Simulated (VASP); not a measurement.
```yaml
crystal:
  lattice:
    - [2.15044, -3.72467, 0.00000]
    - [2.15044, 3.72467, 0.00000]
    - [0.00000, 0.00000, 7.01297]
  atoms:
    - { symbol: Cd, position: [0.66667, 0.33333, 0.49997] }
    - { symbol: Cd, position: [0.33333, 0.66667, 0.99997] }
    - { symbol: Se, position: [0.66667, 0.33333, 0.87603] }
    - { symbol: Se, position: [0.33333, 0.66667, 0.37603] }
```

The numbers are results of PBEsol GGA, VASP's PBE PAW potentials (set 64) (plane waves; VASP 6.6.1), not measurements. Run with 480 eV cut-off, 12×12×6 Γ-centred mesh, Gaussian smearing of 0.050 eV, potentials Cd Se.

Each row applies one change to this cell, which was relaxed at other settings and keeps the small stress of the first row; at a fixed cut-off the stress holds a Pulay part, so it need not integrate to ΔE exactly. Stress is in GPa, positive when the cell is compressed; gaps are those on the k-mesh, and 0.00 means metallic.

```json
[
 {"change": "none", "ΔE (meV/atom)": "0.0", "σxx": "0.40", "σyy": "0.40", "σzz": "0.42", "largest shear component, with its sign (GPa)": "0.00", "gap (eV)": "0.55"},
 {"change": "shear strain γ_xy = +0.5 % with the ions relaxed", "ΔE (meV/atom)": "0.0", "σxx": "0.39", "σyy": "0.39", "σzz": "0.45", "largest shear component, with its sign (GPa)": "-0.08", "gap (eV)": "0.54"},
 {"change": "shear strain γ_xy = -0.5 % with the ions relaxed", "ΔE (meV/atom)": "0.0", "σxx": "0.39", "σyy": "0.39", "σzz": "0.45", "largest shear component, with its sign (GPa)": "0.08", "gap (eV)": "0.54"},
 {"change": "shear strain γ_xy = +1.0 % with the ions relaxed", "ΔE (meV/atom)": "0.1", "σxx": "0.38", "σyy": "0.39", "σzz": "0.45", "largest shear component, with its sign (GPa)": "-0.15", "gap (eV)": "0.53"},
 {"change": "shear strain γ_xy = -1.0 % with the ions relaxed", "ΔE (meV/atom)": "0.1", "σxx": "0.38", "σyy": "0.39", "σzz": "0.45", "largest shear component, with its sign (GPa)": "0.15", "gap (eV)": "0.53"},
 {"change": "shear strain γ_xy = +1.5 % with the ions relaxed", "ΔE (meV/atom)": "0.3", "σxx": "0.37", "σyy": "0.39", "σzz": "0.45", "largest shear component, with its sign (GPa)": "-0.23", "gap (eV)": "0.52"},
 {"change": "shear strain γ_xy = -1.5 % with the ions relaxed", "ΔE (meV/atom)": "0.3", "σxx": "0.37", "σyy": "0.39", "σzz": "0.45", "largest shear component, with its sign (GPa)": "0.23", "gap (eV)": "0.52"}
]
```

Failed runs are left out, and for metals the shear rows, which the mesh's noise covers.

The compound is CdSe in the wurtzite structure.
